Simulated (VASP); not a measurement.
A 62-atom supercell of GaP (zinc blende) holds Ga vacancy with a neighbouring P vacancy in charge state -2. It is relaxed twice, with the total moment held at 0 and at 2 μB. The numbers are results of PBE GGA, VASP's PBE PAW potentials (set 64) (plane waves; VASP), not measurements. Run with PREC = Normal, LREAL = Auto, ISYM = 0, NELECT = 250.0, EDIFF = 1E-5, 400 eV cut-off, 1×1×1 Γ-centred mesh, Gaussian smearing of 0.050 eV, potentials Ga P.

The cell is charged, with a uniform compensating background. The supercell is sampled at Γ alone, which is coarse: total energies, pressure and levels can be off, energies of defects by several tenths of an eV.

### Question
Which spin state lies lower, and by how much?

### Answer
The state with 0 μB lies lower, by 1.11 eV.

The cell is a supercell with a defect, built from GaP (zinc blende).
